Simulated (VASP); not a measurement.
# Ta7N7O (a cell with a defect) in VASP: relaxation of cell and atoms with PBE

Aim: the relaxation of cell and atoms of Ta7N7O (a cell with a defect) with PBE.

Everything below comes from runs of VASP 6.6.1. Logs are shortened: lines on timing, memory, paths and dates and some standing lists are left out, and cuts for length are marked.

## 1. Starting point

The cell holds a defect, 15 atoms: a = 6.223 Å, b = 6.223 Å, c = 6.223 Å, α = 60.00°, β = 60.00°, γ = 60.00°.

The cell was built by a generator and needn't be a form met in nature.

## 2. Relaxation of cell and atoms, PBE

The input, INCAR:

```
SYSTEM = Ta7N7O
  ALGO = Normal
  EDIFF = 1E-7
  EDIFFG = -0.02
  ENCUT = 600
  GGA = PE
  IBRION = 2
  ISIF = 3
  ISMEAR = 1
  KPAR = 8
  LASPH = .True.
  LCHARG = .False.
  LREAL = .False.
  LWAVE = .False.
  NELM = 80
  NSW = 60
  PREC = Accurate
  SIGMA = 0.2
```

The input, KPOINTS:

```
k-points
0
Gamma
  8 8 8
  0 0 0
```

The input, POSCAR:

```
Ta7N7O
1.0
    0.0000000000      4.4000000000      4.4000000000
    4.4000000000      0.0000000000      4.4000000000
    4.4000000000      4.4000000000      0.0000000000
Ta N O
7 7 1
Direct
    0.0000000000      0.0000000000      0.5000000000
    0.0000000000      0.5000000000      0.0000000000
    1.0000000000      0.5000000000      0.5000000000
    0.5000000000      0.0000000000      0.0000000000
    0.5000000000      1.0000000000      0.5000000000
    0.5000000000      0.5000000000      0.0000000000
    0.5000000000      0.5000000000      0.5000000000
    0.2500000000      0.2500000000      0.7500000000
    0.2500000000      0.7500000000      0.2500000000
    0.2500000000      0.7500000000      0.7500000000
    0.7500000000      0.2500000000      0.2500000000
    0.7500000000      0.2500000000      0.7500000000
    0.7500000000      0.7500000000      0.2500000000
    0.7500000000      0.7500000000      0.7500000000
    0.2500000000      0.2500000000      0.2500000000
```

Potentials or basis: VASP PAW PBE potentials, release 64 (Ta_pv, N, O).

Started as:

```bash
> cat potpaw_PBE.64/Ta_pv/POTCAR potpaw_PBE.64/N/POTCAR potpaw_PBE.64/O/POTCAR > POTCAR
> mpirun -np 8 vasp_std > vasp.out
```

OUTCAR:

```text
SYSTEM = Ta7N7O
   EDIFF = 1E-7
   EDIFFG = -0.02
   ENCUT = 600
   GGA = PE
   IBRION = 2
   ISIF = 3
   ISMEAR = 1
   LASPH = .True.
   LREAL = .False.
   NELM = 80
   NSW = 60
   PREC = Accurate

 ion  position               nearest neighbor table
   1  0.000  0.000  0.500-   9 2.20  10 2.20  11 2.20  12 2.20  14 2.20  15 2.20   3 3.11   5 3.11
                             2 3.11   4 3.11   2 3.11   3 3.11   7 3.11   4 3.11   5 3.11   7 3.11
   2  0.000  0.500  0.000-   8 2.20  10 2.20  11 2.20  13 2.20  14 2.20  15 2.20   3 3.11   6 3.11
                             1 3.11   3 3.11   7 3.11   1 3.11   4 3.11   4 3.11   6 3.11   7 3.11
   3  0.000  0.500  0.500-   8 2.20   9 2.20  12 2.20  13 2.20  14 2.20  15 2.20   1 3.11   2 3.11
                             7 3.11   2 3.11   6 3.11   1 3.11   5 3.11   5 3.11   6 3.11   7 3.11
   4  0.500  0.000  0.000-   8 2.20   9 2.20  12 2.20  13 2.20  14 2.20  15 2.20   5 3.11   6 3.11
                             1 3.11   5 3.11   7 3.11   2 3.11   6 3.11   7 3.11   1 3.11   2 3.11
   5  0.500  0.000  0.500-   8 2.20  10 2.20  11 2.20  13 2.20  14 2.20  15 2.20   1 3.11   4 3.11
                             7 3.11   4 3.11   6 3.11   3 3.11   6 3.11   7 3.11   1 3.11   3 3.11
   6  0.500  0.500  0.000-   9 2.20  10 2.20  11 2.20  12 2.20  14 2.20  15 2.20   2 3.11   4 3.11
                             7 3.11   3 3.11   5 3.11   7 3.11   4 3.11   5 3.11   2 3.11   3 3.11
   7  0.500  0.500  0.500-   8 2.20   9 2.20  10 2.20  11 2.20  12 2.20  13 2.20   3 3.11   5 3.11
                             6 3.11   2 3.11   4 3.11   6 3.11   1 3.11   4 3.11   5 3.11   1 3.11
   8  0.250  0.250  0.750-   2 2.20   3 2.20   4 2.20   5 2.20   7 2.20
   9  0.250  0.750  0.250-   1 2.20   3 2.20   4 2.20   6 2.20   7 2.20
  10  0.250  0.750  0.750-   1 2.20   2 2.20   5 2.20   6 2.20   7 2.20
  11  0.750  0.250  0.250-   1 2.20   2 2.20   5 2.20   6 2.20   7 2.20
  12  0.750  0.250  0.750-   1 2.20   3 2.20   4 2.20   6 2.20   7 2.20
  13  0.750  0.750  0.250-   2 2.20   3 2.20   4 2.20   5 2.20   7 2.20
  14  0.750  0.750  0.750-   1 2.20   2 2.20   3 2.20   4 2.20   5 2.20   6 2.20
  15  0.250  0.250  0.250-   1 2.20   2 2.20   3 2.20   4 2.20   5 2.20   6 2.20

  LATTYP: Found a face centered cubic cell.
 ALAT       =     8.8000000000

  Lattice vectors:

 A1 = (   0.0000000000,   4.4000000000,   4.4000000000)
 A2 = (   4.4000000000,   0.0000000000,   4.4000000000)
 A3 = (   4.4000000000,   4.4000000000,   0.0000000000)

Analysis of symmetry for initial positions (statically):
=====================================================================
 Subroutine PRICEL returns:
 Original cell was already a primitive cell.

 Routine SETGRP: Setting up the symmetry group for a
 face centered cubic supercell.

 Subroutine GETGRP returns: Found 24 space group operations
 (whereof 24 operations were pure point group operations)
 out of a pool of 48 trial point group operations.

The static configuration has the point symmetry T_d .

Analysis of symmetry for dynamics (positions and initial velocities):
=====================================================================
 Subroutine PRICEL returns:
 Original cell was already a primitive cell.

 Routine SETGRP: Setting up the symmetry group for a
 face centered cubic supercell.

 Subroutine GETGRP returns: Found 24 space group operations
 (whereof 24 operations were pure point group operations)
 out of a pool of 48 trial point group operations.

The dynamic configuration has the point symmetry T_d .

 Subroutine INISYM returns: Found 24 space group operations
 (whereof 24 operations are pure point group operations),
 and found     1 'primitive' translations

----------------------------------------------------------------------------------------

                                     Primitive cell

  volume of cell :     170.3680

  direct lattice vectors                    reciprocal lattice vectors
     0.000000000  4.400000000  4.400000000    -0.113636364  0.113636364  0.113636364
     4.400000000  0.000000000  4.400000000     0.113636364 -0.113636364  0.113636364
     4.400000000  4.400000000  0.000000000     0.113636364  0.113636364 -0.113636364

  length of vectors
     6.222539674  6.222539674  6.222539674     0.196823955  0.196823955  0.196823955

  position of ions in fractional coordinates (direct lattice)
     0.000000000  0.000000000  0.500000000
     0.000000000  0.500000000  0.000000000
     0.000000000  0.500000000  0.500000000
     0.500000000  0.000000000  0.000000000
     0.500000000  0.000000000  0.500000000
     0.500000000  0.500000000  0.000000000
     0.500000000  0.500000000  0.500000000
     0.250000000  0.250000000  0.750000000
     0.250000000  0.750000000  0.250000000
     0.250000000  0.750000000  0.750000000
     0.750000000  0.250000000  0.250000000
     0.750000000  0.250000000  0.750000000
     0.750000000  0.750000000  0.250000000
     0.750000000  0.750000000  0.750000000
[... 34 lines left out ...]

  Length of vectors
     0.024602994  0.024602994  0.024602994

  Shift w.r.t. Gamma in fractional coordinates (k-lattice)
     0.000000000  0.000000000  0.000000000

 Subroutine IBZKPT returns following result:
 ===========================================

 Found     29 irreducible k-points:

 Following reciprocal coordinates:
            Coordinates               Weight
  0.000000  0.000000  0.000000      1.000000
  0.125000  0.000000  0.000000      8.000000
  0.250000  0.000000  0.000000      8.000000
  0.375000  0.000000  0.000000      8.000000
  0.500000  0.000000  0.000000      4.000000
  0.125000  0.125000  0.000000      6.000000
[... 16 lines left out ...]
  0.500000  0.250000  0.125000     48.000000
 -0.375000  0.250000  0.125000     24.000000
 [... further k-points ...]
   k-points           NKPTS =     29   k-points in BZ     NKDIM =     29   number of bands    NBANDS=     70
   number of dos      NEDOS =    301   number of ions     NIONS =     15
   total plane-waves  NPLWV = 125000
   dimension x,y,z NGX =    50 NGY =   50 NGZ =   50
   dimension x,y,z NGXF=   100 NGYF=  100 NGZF=  100
   ions per type =               7   7   1
   NGX,Y,Z   is equivalent  to a cutoff of  13.36, 13.36, 13.36 a.u.
   NGXF,Y,Z  is equivalent  to a cutoff of  26.72, 26.72, 26.72 a.u.
 SYSTEM =  Ta7N7O
   PREC   = accura    normal or accurate (medium, high low for compatibility)
   ISTART =      0    job   : 0-new  1-cont  2-samecut
   ICHARG =      2    charge: 1-file 2-atom 10-const
   ISPIN  =      1    spin polarized calculation?
   LNONCOLLINEAR =      F non collinear calculations
   LSORBIT =      F    spin-orbit coupling
   LASPH  =      T    aspherical Exc in radial PAW
   ENCUT  =  600.0 eV  44.10 Ry    6.64 a.u.  12.43 12.43 12.43*2*pi/ulx,y,z
   NELM   =     80;   NELMIN=  2; NELMDL= -5     # of ELM steps
   EDIFF  = 0.1E-06   stopping-criterion for ELM
   LREAL  =      F    real-space projection
   EDIFFG = -.2E-01   stopping-criterion for IOM
   NSW    =     60    number of steps for IOM
   IBRION =      2    ionic relax: 0-MD 1-quasi-New 2-CG
   NFREE  =      1    steps in history (QN), initial steepest desc. (CG)
   ISIF   =      3    stress and relaxation
   ISYM   =      2    0-nonsym 1-usesym 2-fastsym
   POTIM  = 0.5000    time-step for ionic-motion
   TEBEG  =    0.0;   TEEND  =   0.0 temperature during run
   PSTRESS=    0.0 pullay stress
   NELECT =     118.0000    total number of electrons
   NUPDOWN=      -1.0000    fix difference up-down
   EMIN   =  10.00;   EMAX   =-10.00  energy-range for DOS
   EFERMI =   0.00;   METHOD = LEGACY
   ISMEAR =     1;   SIGMA  =   0.20  broadening in eV -4-tet -1-fermi 0-gaus
   EFERMI_NEDOS =   21; number of points for ismear=-14 and -15
   IALGO  =     38    algorithm
   IMIX   =      4    mixing-type and parameters
     AMIX     =   0.40;   BMIX     =  1.00
     AMIX_MAG =   1.60;   BMIX_MAG =  1.00
  volume/ion in A,a.u.               =      11.36        76.65
  Fermi-wavevector in a.u.,A,eV,Ry     =   1.448459  2.737190 28.545472  2.098033
  Thomas-Fermi vector in A             =   2.566297
   LORBIT       =      0    0 simple, 1 ext, 2 COOP (PROOUT), +10 PAW based schemes
   GGA     = PE    functional components
   LHFCALC =     F    Hartree Fock is set to
   AEXX    =    0.0000 exact exchange contribution
   IVDW    =     0    specifies the selected vdW correction
   LEPSILON=     F    determine dielectric tensor
   LRPA    =     F    only Hartree local field effects (RPA)
 conjugate gradient relaxation of ions
 non-spin polarized calculation
 Methfessel and Paxton  Order N= 1 SIGMA  =   0.20
  energy-cutoff  :      600.00
  volume of cell :      170.37
 maximum number of plane-waves:      5769
 NGX is ok and might be reduce to    50
   NGX = 25   NGY = 25   NGZ = 25

--------------------------------------- Ionic step        1  -------------------------------------------

 number of electron     118.0000010 magnetization

 Free energy of the ion-electron system (eV)
  ---------------------------------------------------
  ext. energy  EPLUGINS =         0.00000000
  ---------------------------------------------------
  free energy    TOTEN  =      -160.54228781 eV

  energy without entropy =     -160.53762341  energy(sigma->0) =     -160.54073301

------------------------ aborting loop because EDIFF is reached ----------------------------------------

  FORCE on cell =-STRESS in cart. coord.  units (eV):
  Direction    XX          YY          ZZ          XY          YZ          ZX
  --------------------------------------------------------------------------------------
  -------------------------------------------------------------------------------------
  Total       -5.4121233     -5.4121233     -5.4121233      0.0000000      0.0000000      0.0000000
  in kB      -50.8967722    -50.8967722    -50.8967722      0.0000000      0.0000000      0.0000000
  external PRESSURE =     -50.8967722 kB  Pullay stress =       0.0000000 kB
[... 379 lines left out ...]
--------------------------------------- Ionic step        9  -------------------------------------------

 number of electron     118.0000014 magnetization

 Free energy of the ion-electron system (eV)
  ---------------------------------------------------
  ext. energy  EPLUGINS =         0.00000000
  ---------------------------------------------------
  free energy    TOTEN  =      -160.86702695 eV

  energy without entropy =     -160.85787008  energy(sigma->0) =     -160.86397466

 E-fermi :   8.1923     XC(G=0): -12.8327

 val. band max:        8.1490311784   @ k =   0.5000   0.0000   0.0000
 cond. band min:       8.2028142469   @ k =   0.3750   0.2500   0.1250
 fundamental gap:      0.0537830684
 Fermi energy:         8.1923130416

 k-point     1 :       0.0000    0.0000    0.0000
  band No.  band energies     occupation
      1     -28.6299      2.00000
      2     -28.2903      2.00000
      3     -28.2903      2.00000
      4     -28.2903      2.00000
      5     -28.1146      2.00000
      6     -28.1146      2.00000
[... 1741 lines left out ...]
     69      10.2735     -0.00000
     70      10.4594     -0.00000

 [... further k-points ...]
[... 5 lines left out ...]
  --------------------------------------------------------------------------------------
  -------------------------------------------------------------------------------------
  Total        0.1061430      0.1061430      0.1061430      0.0000000      0.0000000      0.0000000
  in kB        1.0145271      1.0145271      1.0145271      0.0000000      0.0000000      0.0000000
  external PRESSURE =       1.0145271 kB  Pullay stress =       0.0000000 kB
[... 30 lines left out ...]
  FREE ENERGIE OF THE ION-ELECTRON SYSTEM (eV)
  ---------------------------------------------------
  free  energy   TOTEN  =      -160.8670269491 eV

  energy  without entropy=     -160.8578700777  energy(sigma->0) =     -160.86397466

 reached required accuracy - stopping structural energy minimisation
```

Run time: 15 min. Hardware: 8 MPI ranks of Intel Xeon Platinum 8559C (Emerald Rapids), shared host; peak memory 0.61 GiB.

What came out:

| Item | Value |
| --- | --- |
| Free energy | -160.8670 eV |
| Relaxed volume | 11.17 Å³/atom |
| Relaxed cell | a = 6.189 Å, b = 6.189 Å, c = 6.189 Å, α = 60.00°, β = 60.00°, γ = 60.00° |
| Space group after relaxing (to 0.05 Å) | F-43m (No. 216) |
| Energy gained by relaxing | 21.6 meV/atom |
| Ionic steps | 9 |
| Pressure after relaxing | 0.1 GPa |
| Largest force after relaxing | 0.017 eV/Å |
| Band gap on the k mesh | none (metal or under the smearing width) |

Forces in eV/Å, atoms in the order of the input:
```
Ta   0.000  0.000 -0.017
Ta   0.000 -0.017  0.000
Ta   0.017  0.000  0.000
Ta  -0.017  0.000  0.000
Ta   0.000  0.017  0.000
Ta   0.000  0.000  0.017
Ta   0.000  0.000  0.000
N    0.000  0.000 -0.011
N    0.000 -0.011  0.000
N    0.011  0.000  0.000
N   -0.011  0.000  0.000
N    0.000  0.011  0.000
N    0.000  0.000  0.011
N    0.000  0.000  0.000
O    0.000  0.000  0.000
```

The path:
| step | energy change (eV) | largest force (eV/Å) | pressure (GPa) | volume (Å³) |
| --- | --- | --- | --- | --- |
| 1 | 0.0000 | 1.1077 | -5.09 | 170.37 |
| 2 | -0.0567 | 0.5251 | 12.43 | 161.63 |
| 3 | -0.1856 | 0.6307 | 3.92 | 165.47 |
| 4 | -0.3236 | 0.0655 | 0.25 | 167.70 |
| 5 | -0.3236 | 0.0691 | 0.30 | 167.66 |
| 6 | -0.3237 | 0.0468 | -0.63 | 168.05 |
| 7 | -0.3242 | 0.0421 | -0.18 | 167.86 |
| 8 | -0.3247 | 0.0206 | 0.02 | 167.70 |
| 9 | -0.3247 | 0.0168 | 0.10 | 167.62 |

Final structure:
```cif
data_structure
_symmetry_space_group_name_H-M 'P 1'
_symmetry_Int_Tables_number 1
_cell_length_a 6.1890
_cell_length_b 6.1890
_cell_length_c 6.1890
_cell_angle_alpha 60.000
_cell_angle_beta 60.000
_cell_angle_gamma 60.000
_cell_volume 167.62
loop_
_atom_site_label
_atom_site_type_symbol
_atom_site_fract_x
_atom_site_fract_y
_atom_site_fract_z
_atom_site_occupancy
Ta1 Ta 0.99124 0.99124 0.50876 1
Ta2 Ta 0.99124 0.50876 0.99124 1
Ta3 Ta 0.99124 0.50876 0.50876 1
Ta4 Ta 0.50876 0.99124 0.99124 1
Ta5 Ta 0.50876 0.99124 0.50876 1
Ta6 Ta 0.50876 0.50876 0.99124 1
Ta7 Ta 0.50000 0.50000 0.50000 1
N1 N 0.24673 0.24673 0.75327 1
N2 N 0.24673 0.75327 0.24673 1
N3 N 0.24673 0.75327 0.75327 1
N4 N 0.75327 0.24673 0.24673 1
N5 N 0.75327 0.24673 0.75327 1
N6 N 0.75327 0.75327 0.24673 1
N7 N 0.75000 0.75000 0.75000 1
O1 O 0.25000 0.25000 0.25000 1
```

Levels at points of the mesh, in eV from the Fermi level:
| k point | band 55 | band 56 | band 57 | band 58 | band 59 | band 60 | band 61 | band 62 | band 63 | band 64 |
| --- | --- | --- | --- | --- | --- | --- | --- | --- | --- | --- |
| (0.00, 0.00, 0.00) | -2.73 | -2.73 | -1.05 | -1.05 | -1.05 | 0.84 | 0.84 | 1.27 | 1.98 | 1.98 |
| (0.50, 0.00, 0.00) | -2.00 | -2.00 | -1.40 | -0.81 | -0.81 | -0.04 | 0.10 | 0.10 | 1.04 | 1.35 |
| (0.50, 0.50, 0.00) | -2.23 | -0.19 | -0.19 | -0.08 | -0.06 | -0.06 | 0.46 | 0.92 | 0.95 | 1.30 |
